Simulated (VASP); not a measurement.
A run of VASP 6.6.1 is set up as follows.

The input INCAR:

```
ALGO = Fast
EDIFF = 1E-6
ENCUT = 520
GGA = PE
ISIF = 2
ISMEAR = 0
ISPIN = 2
LASPH = T
LCHARG = T
LELF = T
LMAXMIX = 4
LORBIT = 11
LREAL = F
LVHAR = T
LWAVE = F
MAGMOM = 0 2.6 -0.39 -0.39 -0.39
NBANDS = 30
NELM = 150
PREC = Accurate
SIGMA = 0.1
```

Contents of KPOINTS:

```
k-points
0
Gamma
  8 8 12
```

The input POSCAR:

```
BaFeO3
1.0
    4.7336153037      0.0000000000      0.0000000000
    0.0000000000      4.7336153037      0.0000000000
    0.0000000000      0.0000000000      3.4484311537
Ba Fe O
1 1 3
Direct
    0.5000000000      0.5000000000      0.5000000000
    0.0000000000      0.0000000000      0.5000000000
    0.0000000000      0.0000000000      0.0000000000
    0.0000000000      0.5000000000      0.0000000000
    0.5000000000      0.0000000000      0.0000000000
```

Potentials or basis: VASP PAW PBE potentials, release 64 (Ba_sv, Fe, O).

Command:

```sh
$ cat potpaw_PBE.64/Ba_sv/POTCAR potpaw_PBE.64/Fe/POTCAR potpaw_PBE.64/O/POTCAR > POTCAR
$ mpirun -np 1 vasp_std > vasp.out
```

Task: What does it give for the site moments?

Result: Ba +0.01; Fe +3.21; O -0.00, -0.09 μB.

Task: Estimate the pressure.

Result: 1.6 GPa.

Task: What does it give for the band gap on the k mesh?

Result: None (metal or under the smearing width).

Stress tensor (GPa, compression positive):
```
0.29 0.00 0.00
0.00 0.29 0.00
0.00 0.00 4.18
```

Caveat: a cell with one magnetic atom can't hold antiferromagnetic order, which such compounds often take; semilocal functionals often make such compounds metallic where correlation or magnetic order opens a gap, which also shifts bond lengths. Spin-orbit coupling is left out, which matters for the levels of Ba.

The PBE single point behind this (5 atoms in its input) took 11 min of wall time on one MPI rank of Intel Xeon Platinum 8488C (Sapphire Rapids). The host was shared with other jobs.
